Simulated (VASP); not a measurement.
Runs of VASP 6.6.1 on ZrSeS. The cell holds a slab with vacuum, 3 atoms: a = 3.888 Å, b = 3.888 Å, c = 32.000 Å, α = 90.00°, β = 90.00°, γ = 120.00°. The cell was built by a generator and needn't be a form met in nature.

| cell | k mesh | smearing | gap on the mesh (eV) | largest force (eV/Å) |
| --- | --- | --- | --- | --- |
| P3m1, 139.61 Å³/atom | 6 × 6 × 1 | gaussian 0.1 eV | (b) | 2.38 |
| P3m1, 126.57 Å³/atom | 9 × 9 × 1 | gaussian 0.02 eV | 0.64 | 0.02 |
| the upper layer alone in the bilayer's cell | 9 × 9 × 1 | gaussian 0.05 eV | 0.64 | 0.02 |
| P3m1, 126.88 Å³/atom | 6 × 6 × 1 | gaussian 0.1 eV | 0.62 | 0.02 |
| P3m1, 126.88 Å³/atom | 9 × 9 × 1 | gaussian 0.02 eV | 0.66 | - |
| the lower layer alone in the bilayer's cell | 9 × 9 × 1 | gaussian 0.05 eV | (a) | 0.02 |

Alike in all rows: task single point; level PBE+D3(BJ); potentials or basis VASP PAW PBE potentials, release 64 (Zr_sv, S, Se); no spin polarisation; cutoff (eV) 520.

Task: Fill in the values left out.

Result: (a) 0.65; (b) 0.70.

A k mesh can miss the band edges, and the runs leave out spin-orbit coupling on Se, Zr.

Time and hardware: 6 timed runs behind this (PBE+D3(BJ) single point; inputs of 3 atoms) took 98 s to 3.2 min of wall time each (median 2.1 min), on one MPI rank of Intel Xeon Platinum 8259CL (Skylake/Cascade Lake) or Intel Xeon Platinum 8488C (Sapphire Rapids). The hosts were shared with other jobs, which can slow a run.
